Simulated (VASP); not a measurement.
The system is CaZrN2.

```
CELL_PARAMETERS angstrom
3.31415 -1.53488 0.00000
3.31415 1.53488 0.00000
-2.92247 0.00000 5.46416
ATOMIC_POSITIONS crystal
Ca 0.50000 0.50000 0.50000
Zr 0.50000 0.50000 0.00000
N 0.08956 0.08956 0.24821
N 0.91044 0.91044 0.75179
```

The cell was built by a generator and needn't be a form met in nature.

```yaml
Program: VASP 6.6.1
Task: relaxation of cell and atoms
Functional: PBE
Potentials_or_basis: VASP PAW PBE potentials, release 64 (Ca_sv, Zr_sv, N)
Cutoff: 520 eV
k_mesh: 6 × 6 × 3
Occupations: gaussian, width 0.15 eV
Spin: no spin polarisation
```

At the start: pressure 20.9 GPa; volume 13.90 Å³/atom.

Question: How do energy, volume and symmetry change on relaxing?

Answer: Over 23 steps the energy falls by 685.2 meV/atom and the volume is 13.39 Å³/atom (-3.6 %); space group R-3m (No. 166, to 0.05 Å).

The path:
```tsv
step	energy change (eV)	largest force (eV/Å)	pressure (GPa)	volume (Å³)
1	0.0000	1.9467	20.87	55.59
2	0.5010	2.8728	-21.16	70.98
3	-0.6177	1.3794	-3.57	61.54
4	-0.6203	1.3049	-2.38	61.19
5	-0.8452	1.2713	-3.03	60.62
6	-1.2619	1.3465	-4.67	58.44
7	-1.3740	1.3784	-4.20	57.89
8	-1.6933	1.5187	-2.15	56.18
9	-2.0078	1.4661	8.30	52.60
10	-2.0154	1.5509	4.80	53.42
11	-2.0213	1.5161	6.34	53.04
12	-2.2722	1.2315	5.16	53.40
13	-2.3643	1.1241	4.93	53.72
14	-2.5239	0.8913	-0.26	54.79
15	-2.5963	0.6883	-5.15	56.02
16	-2.5983	0.6595	-5.95	56.22
17	-2.6698	0.6398	-2.88	54.95
18	-2.6977	0.5873	1.66	53.34
19	-2.6985	0.6100	1.31	53.56
20	-2.7228	0.3600	0.52	53.51
21	-2.7341	0.2879	0.16	53.44
22	-2.7388	0.1576	0.13	53.50
23	-2.7407	0.0462	0.22	53.57
```

Final structure:
```
CELL_PARAMETERS angstrom
2.85478 -1.66104 -0.31700
2.85478 1.66104 -0.31700
-3.20566 0.00000 6.00456
ATOMIC_POSITIONS crystal
Ca 0.50000 0.50000 0.50000
Zr 0.50000 0.50000 0.00000
N 0.97762 0.97762 0.21461
N 0.02238 0.02238 0.78539
```

Time and hardware: the PBE cell relaxation behind this (4 atoms in its input) took 3.1 min of wall time on 2 MPI ranks of Intel Xeon Platinum 8488C (Sapphire Rapids). Launch command: `mpirun -np 2 vasp_std > vasp.out`. The host was shared with other jobs.
